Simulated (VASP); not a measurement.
Level of theory: r2SCAN meta-GGA, VASP's PBE PAW potentials (set 64) (plane waves; VASP).

Input for VASP

File KPOINTS:
```
Automatic mesh
0
Gamma
14 14 14
0 0 0
```

INCAR:
```
SYSTEM = FeCo
PREC = Accurate
ENCUT = 400
EDIFF = 1E-7
NELM = 100
ALGO = Normal
LREAL = .FALSE.
LASPH = .TRUE.
ISMEAR = -5
METAGGA = R2SCAN
LMIXTAU = .TRUE.
LMAXMIX = 4
ISPIN = 2
LORBIT = 11
LWAVE = .FALSE.
LCHARG = .FALSE.
NEDOS = 601
ISIF = 2
```

### KPOINTS_OPT
```
k-points along high-symmetry lines
10
Line-mode
Reciprocal
  0.000000   0.000000   0.000000 ! GAMMA
  0.000000   0.500000   0.000000 ! X

  0.000000   0.500000   0.000000 ! X
  0.500000   0.500000   0.000000 ! M

  0.500000   0.500000   0.000000 ! M
  0.000000   0.000000   0.000000 ! GAMMA

  0.000000   0.000000   0.000000 ! GAMMA
  0.500000   0.500000   0.500000 ! R

  0.500000   0.500000   0.500000 ! R
  0.000000   0.500000   0.000000 ! X

  0.500000   0.500000   0.500000 ! R
  0.500000   0.500000   0.000000 ! M
```

File POSCAR:
```
FeCo
1
    2.8329298539     0.0000000000    -0.0000000000
    0.0000000000     2.8329298539     0.0000000000
    0.0000000000     0.0000000000     2.8329298539
Fe Co
1 1
Direct
  0.0000000000   0.0000000000   0.0000000000
  0.5000000000   0.5000000000   0.5000000000
```

POTCAR, in this order: Fe Co (PBE.64 set). Program: vasp_std. The INCAR's line for the spin-polarised start is left out here.

The resulting files:

### OUTCAR
```
 ion  position               nearest neighbor table
   1  0.000  0.000  0.000-   2 2.45   2 2.45   2 2.45   2 2.45   2 2.45   2 2.45   2 2.45   2 2.45
  LATTYP: Found a simple cubic cell.
 ALAT       =     2.8329298539
 Subroutine PRICEL returns:
 Original cell was already a primitive cell.
 Subroutine GETGRP returns: Found 48 space group operations
The static configuration has the point symmetry O_h .
The dynamic configuration has the point symmetry O_h .
The overall configuration has the point symmetry O_h .
 Subroutine INISYM returns: Found 48 space group operations
 Subroutine IBZKPT returns following result:
 Found    120 irreducible k-points:

 Following reciprocal coordinates:
            Coordinates               Weight
  0.000000  0.000000  0.000000      1.000000
  0.071429  0.000000  0.000000      6.000000
  0.142857  0.000000  0.000000      6.000000
  0.214286  0.000000  0.000000      6.000000
  0.285714  0.000000  0.000000      6.000000
  0.357143  0.000000  0.000000      6.000000
  0.428571  0.000000  0.000000      6.000000
  0.500000  0.000000  0.000000      3.000000
  0.071429  0.071429  0.000000     12.000000
  0.142857  0.071429  0.000000     24.000000
  0.214286  0.071429  0.000000     24.000000
  0.285714  0.071429  0.000000     24.000000
  0.357143  0.071429  0.000000     24.000000
  0.428571  0.071429  0.000000     24.000000
  0.500000  0.071429  0.000000     12.000000
  0.142857  0.142857  0.000000     12.000000
  0.214286  0.142857  0.000000     24.000000
  0.285714  0.142857  0.000000     24.000000
  0.357143  0.142857  0.000000     24.000000
  0.428571  0.142857  0.000000     24.000000
  0.500000  0.142857  0.000000     12.000000
  0.214286  0.214286  0.000000     12.000000
  0.285714  0.214286  0.000000     24.000000
  0.357143  0.214286  0.000000     24.000000
  0.428571  0.214286  0.000000     24.000000
  0.500000  0.214286  0.000000     12.000000
  0.285714  0.285714  0.000000     12.000000
  0.357143  0.285714  0.000000     24.000000
  0.428571  0.285714  0.000000     24.000000
  0.500000  0.285714  0.000000     12.000000
  0.357143  0.357143  0.000000     12.000000
  0.428571  0.357143  0.000000     24.000000
  0.500000  0.357143  0.000000     12.000000
  0.428571  0.428571  0.000000     12.000000
  0.500000  0.428571  0.000000     12.000000
  0.500000  0.500000  0.000000      3.000000
  0.071429  0.071429  0.071429      8.000000
  0.142857  0.071429  0.071429     24.000000
  0.214286  0.071429  0.071429     24.000000
  0.285714  0.071429  0.071429     24.000000
   k-points           NKPTS =    120   k-points in BZ     NKDIM =    120   number of bands    NBANDS=     14
   number of dos      NEDOS =    601   number of ions     NIONS =      2
   total plane-waves  NPLWV =   5832
   dimension x,y,z NGX =    18 NGY =   18 NGZ =   18
   dimension x,y,z NGXF=    36 NGYF=   36 NGZF=   36
   ions per type =               1   1
   PREC   = accura    normal or accurate (medium, high low for compatibility)
   ISTART =      0    job   : 0-new  1-cont  2-samecut
   ICHARG =      2    charge: 1-file 2-atom 10-const
   ISPIN  =      2    spin polarized calculation?
   LNONCOLLINEAR =      F non collinear calculations
   LSORBIT =      F    spin-orbit coupling
   INIWAV =      1    electr: 0-lowe 1-rand  2-diag
   ENCUT  =  400.0 eV  29.40 Ry    5.42 a.u.   4.62  4.62  4.62*2*pi/ulx,y,z
   NELM   =    100;   NELMIN=  2; NELMDL= -5     # of ELM steps
   EDIFF  = 0.1E-06   stopping-criterion for ELM
   LREAL  =      F    real-space projection
   NLSPLINE    = F    spline interpolate recip. space projectors
   LMAXMIX     =    4 max onsite mixed and CHGCAR
...
```

OSZICAR:
```
       N       E                     dE             d eps       ncg     rms          rms(c)
DAV:   1     0.634601276109E+02    0.63460E+02   -0.70241E+03  7000   0.133E+03
DAV:   2    -0.293252457902E+02   -0.92785E+02   -0.86350E+02  6738   0.258E+02
DAV:   3    -0.315506017219E+02   -0.22254E+01   -0.21941E+01  7536   0.579E+01
DAV:   4    -0.315788938982E+02   -0.28292E-01   -0.28277E-01  9164   0.507E+00
DAV:   5    -0.315792961660E+02   -0.40227E-03   -0.40221E-03  7756   0.529E-01    0.173E+01
DAV:   6    -0.281721991528E+02    0.34071E+01   -0.26208E+01  7584   0.106E+02    0.135E+01
DAV:   7    -0.285983365000E+02   -0.42614E+00   -0.73903E+00  8338   0.780E+01    0.135E+01
DAV:   8    -0.280238418355E+02    0.57449E+00   -0.33827E+00  8738   0.489E+01    0.530E+00
DAV:   9    -0.280230086717E+02    0.83316E-03   -0.26578E-01  9502   0.990E+00    0.260E+00
DAV:  10    -0.280169322747E+02    0.60764E-02   -0.67847E-02  8150   0.670E+00    0.772E-01
DAV:  11    -0.280204102430E+02   -0.34780E-02   -0.17011E-02  9134   0.204E+00    0.374E-01
DAV:  12    -0.280204374686E+02   -0.27226E-04   -0.20795E-03  8908   0.110E+00    0.119E-01
DAV:  13    -0.280204407670E+02   -0.32984E-05   -0.35017E-04  8358   0.315E-01    0.540E-02
DAV:  14    -0.280204662072E+02   -0.25440E-04   -0.46995E-05  8716   0.143E-01    0.218E-02
DAV:  15    -0.280204629556E+02    0.32516E-05   -0.87169E-06  8606   0.631E-02    0.523E-03
DAV:  16    -0.280204621586E+02    0.79701E-06   -0.18538E-06  8580   0.265E-02    0.351E-03
DAV:  17    -0.280204627167E+02   -0.55809E-06   -0.24490E-07  4796   0.838E-03    0.271E-03
DAV:  18    -0.280204629988E+02   -0.28215E-06   -0.17491E-07  4082   0.107E-02    0.763E-04
DAV:  19    -0.280204629254E+02    0.73437E-07   -0.34046E-08  3576   0.326E-03
   1 F= -.28020463E+02 E0= -.28020463E+02  d E =0.000000E+00  mag=     4.7952
       N       E                     dE             ncg
```

File OUTCAR:
```
------------------------ aborting loop because EDIFF is reached ----------------------------------------
  FORCE on cell =-STRESS in cart. coord.  units (eV):
  Direction    XX          YY          ZZ          XY          YZ          ZX
  --------------------------------------------------------------------------------------
  Total        0.0171598      0.0171598      0.0171598     -0.0000000      0.0000000     -0.0000000
  in kB        1.2092486      1.2092486      1.2092486     -0.0000000      0.0000000     -0.0000000
  external PRESSURE =       1.2092486 kB  Pullay stress =       0.0000000 kB
  volume of cell :       22.74
      direct lattice vectors                 reciprocal lattice vectors
     2.832929854  0.000000000  0.000000000     0.352991444  0.000000000  0.000000000
     0.000000000  2.832929854  0.000000000     0.000000000  0.352991444  0.000000000
     0.000000000  0.000000000  2.832929854     0.000000000  0.000000000  0.352991444
 POSITION                                       TOTAL-FORCE (eV/Angst)
 -----------------------------------------------------------------------------------
      0.00000      0.00000      0.00000         0.000000      0.000000      0.000000
      1.41646      1.41646      1.41646         0.000000      0.000000      0.000000
 -----------------------------------------------------------------------------------
    total drift:                                0.000000     -0.000000      0.000000
  FREE ENERGIE OF THE ION-ELECTRON SYSTEM (eV)
  ---------------------------------------------------
  free  energy   TOTEN  =       -28.0204629254 eV

  energy  without entropy=      -28.0204629254  energy(sigma->0) =      -28.02046293

 total charge

# of ion       s       p       d       tot
------------------------------------------
    1        0.488   0.584   6.087   7.159
    2        0.511   0.567   7.216   8.294
--------------------------------------------------
tot          0.999   1.151  13.303  15.454

 magnetization (x)

# of ion       s       p       d       tot
------------------------------------------
    1        0.013  -0.070   3.085   3.028
    2       -0.008  -0.085   1.966   1.873
--------------------------------------------------
tot          0.005  -0.155   5.051   4.901
```
(Selected blocks of OUTCAR.)

OUTCAR:
```
 val. band max:        8.5279813103   @ k =   0.5000   0.2143   0.2143

 cond. band min:       8.2143590188   @ k =   0.5000   0.3571   0.0714


 Fermi energy:         8.4315084712

 spin component 1

 k-point     1 :       0.0000    0.0000    0.0000
  band No.  band energies     occupation
      1      -1.2001      1.00000
      2       2.0375      1.00000
      3       2.0375      1.00000
      4       4.3718      1.00000
      5       4.3718      1.00000
      6       4.3718      1.00000
      7       5.4001      1.00000
      8       5.4001      1.00000
      9       6.6644      1.00000
     10       6.6644      1.00000
     11       6.6644      1.00000
     12      17.6831      0.00000
     13      17.6831      0.00000
     14      17.6831      0.00000

 k-point     2 :       0.0714    0.0000    0.0000
  band No.  band energies     occupation
      1      -1.0919      1.00000
      2       2.0790      1.00000
      3       2.0840      1.00000
      4       4.3707      1.00000
      5       4.3707      1.00000
      6       4.3979      1.00000
      7       5.3595      1.00000
      8       5.4162      1.00000
      9       6.5895      1.00000
     10       6.5895      1.00000
     11       6.6366      1.00000
     12      16.8235      0.00000
     13      17.8742      0.00000
     14      17.8742      0.00000

 k-point     3 :       0.1429    0.0000    0.0000
  band No.  band energies     occupation
      1      -0.7722      1.00000
      2       2.2016      1.00000
      3       2.2137      1.00000
      4       4.3697      1.00000
      5       4.3697      1.00000
      6       4.4745      1.00000
      7       5.2393      1.00000
      8       5.4639      1.00000
      9       6.3842      1.00000
     10       6.3842      1.00000
     11       6.5551      1.00000
     12      15.0486      0.00000
     13      18.4269      0.00000
     14      18.4270      0.00000

...
```

The run has a spin-polarised start. For a metal the tetrahedron method with Blöchl corrections gives inexact stress and forces.

The structure comes from a computed database's FeCo entry (Pm-3m); how it stands against other phases isn't given here. It was relaxed first.
